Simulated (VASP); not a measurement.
Output of a VASP run:

OSZICAR:
```
       N       E                     dE             d eps       ncg     rms          rms(c)
DAV:   1     0.144374497373E+03    0.14437E+03   -0.74533E+03    96   0.848E+02
DAV:   2    -0.133677388940E+02   -0.15774E+03   -0.15710E+03   136   0.276E+02
DAV:   3    -0.217878262476E+02   -0.84201E+01   -0.84105E+01   128   0.720E+01
DAV:   4    -0.220084440526E+02   -0.22062E+00   -0.22058E+00   136   0.114E+01
DAV:   5    -0.220189084429E+02   -0.10464E-01   -0.10464E-01   144   0.174E+00    0.122E+01
DAV:   6    -0.204503375704E+02    0.15686E+01   -0.53201E+01   128   0.470E+01    0.138E+01
DAV:   7    -0.189712852453E+02    0.14791E+01   -0.44185E+01   144   0.374E+01    0.557E+00
DAV:   8    -0.184428603500E+02    0.52842E+00   -0.51139E+00   120   0.155E+01    0.180E+00
DAV:   9    -0.184304055731E+02    0.12455E-01   -0.95606E-02    96   0.236E+00    0.111E+00
DAV:  10    -0.184204227717E+02    0.99828E-02   -0.20656E-01   120   0.280E+00    0.352E-01
DAV:  11    -0.184191014430E+02    0.13213E-02   -0.33307E-02   120   0.117E+00    0.163E-01
DAV:  12    -0.184187190729E+02    0.38237E-03   -0.24103E-03   120   0.339E-01    0.305E-02
DAV:  13    -0.184187420507E+02   -0.22978E-04   -0.58172E-05    96   0.665E-02    0.288E-02
DAV:  14    -0.184187255325E+02    0.16518E-04   -0.12709E-04   144   0.617E-02    0.501E-03
DAV:  15    -0.184187273898E+02   -0.18573E-05   -0.64641E-06   112   0.174E-02    0.421E-03
DAV:  16    -0.184187263948E+02    0.99499E-06   -0.30375E-06    64   0.120E-02
   1 F= -.18418726E+02 E0= -.18414527E+02  d E =-.839953E-02
```

### OUTCAR
```
------------------------ aborting loop because EDIFF is reached ----------------------------------------
  FORCE on cell =-STRESS in cart. coord.  units (eV):
  Direction    XX          YY          ZZ          XY          YZ          ZX
  --------------------------------------------------------------------------------------
  Total       -3.0669682     -3.0669689     -1.9668381      0.0000000     -0.0000000      0.0000000
  in kB      -66.3953462    -66.3953599    -42.5791480      0.0000000     -0.0000000      0.0000000
  external PRESSURE =     -58.4566180 kB  Pullay stress =       0.0000000 kB
  volume of cell :       74.01
      direct lattice vectors                 reciprocal lattice vectors
     3.631258000  0.000000000  0.000000000     0.275386657  0.158994544  0.000000000
    -1.815629000  3.144762000  0.000000000     0.000000000  0.317989088  0.000000000
     0.000000000  0.000000000  6.480930000     0.000000000  0.000000000  0.154298843
  FREE ENERGIE OF THE ION-ELECTRON SYSTEM (eV)
  ---------------------------------------------------
  free  energy   TOTEN  =       -18.4187263948 eV

  energy  without entropy=      -18.4103268698  energy(sigma->0) =      -18.41452663
```
(Selected blocks of OUTCAR.)

### POSCAR
```
TiSe2
1
    3.6312580000     0.0000000000     0.0000000000
   -1.8156290000     3.1447620000     0.0000000000
    0.0000000000     0.0000000000     6.4809300000
Ti Se
1 2
Direct
  0.0000000000   0.0000000000   0.0000000000
  0.3333330000   0.6666670000   0.2399300000
  0.6666670000   0.3333330000   0.7600700000
```

**Question.** Reconstruct the remaining input files.

**Answer.** One answer among several that fit: the input of the run itself, PBE GGA, plane waves, VASP's PBE PAW potentials (set 64).

INCAR:
```
SYSTEM = TiSe2
PREC = Accurate
ENCUT = 240
EDIFF = 1E-6
NELM = 100
ALGO = Normal
LREAL = .FALSE.
LASPH = .TRUE.
ISMEAR = -1
SIGMA = 0.1
GGA = PE
LMAXMIX = 4
LWAVE = .FALSE.
LCHARG = .FALSE.
ISIF = 2
```

KPOINTS:
```
Automatic mesh
0
Gamma
2 2 2
0.5 0.5 0.5
```

POTCAR, in this order: Ti_sv Se (PBE.64 set). Program: vasp_std.

At this cut-off the stress carries a Pulay error, which pulls relaxed volumes low.

The structure comes from a computed database's TiSe2 entry; how it stands against other phases isn't given here. The cell was not relaxed at this level. The k-mesh is coarse (spacing up to 1.00 per Å, 2π included), so the numbers may not be converged in it. The run is one of a series of settings (ENCUT = 240, KPOINTS 2×2×2 Γ-centred mesh shifted by (0.5, 0.5, 0.5) against the base run), some of them coarse on purpose.
